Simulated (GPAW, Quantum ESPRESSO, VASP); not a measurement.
**Code comparison for Pb (Fm-3m, 1 atom in the cell)**

Self-consistent single point.

```yaml
crystal:
  lattice:
    - [0.00000, 2.47500, 2.47500]
    - [2.47500, 0.00000, 2.47500]
    - [2.47500, 2.47500, 0.00000]
  atoms:
    - { symbol: Pb, position: [0.00000, 0.00000, 0.00000] }
```

Shared settings, as Quantum ESPRESSO writes them: occupations = smearing; smearing = fd; degauss = 0.0073499 Ry; K_POINTS = automatic 4 4 4 0 0 0. Potentials and cutoffs stand in the table.

| code | model | pressure (GPa) | cutoff |
|---|---|---|---|
| GPAW | PBE, GPAW PAW datasets PBE (gpaw-data 1.0.1) | 1.74 | 550 eV |
| VASP | PBE, VASP's PBE PAW potentials (set 64) | 1.36 | 300 eV |
| Quantum ESPRESSO | PBE, PSlibrary ultrasoft (PBE) pseudopotentials | 0.86 | 55 Ry |

Spin-orbit coupling is off in all three runs.

The spread over the programs that give each value: pressure within 0.88 GPa.

On the base mesh (9 9 9 0 0 0) the same programs gave: Quantum ESPRESSO pressure 1.08 GPa; GPAW pressure 1.98 GPa; VASP pressure 1.61 GPa.

VASP's run is marked for a possible Pulay error in its stress at this cutoff; no cutoff test was made.

The starting cell has typed, rounded lattice constants, without a prior relaxation at this level.

Left out of this page: unnamed code, ABINIT, Elk, FLEUR and SIESTA (not drawn, or without a comparable value); CP2K (on another mesh).
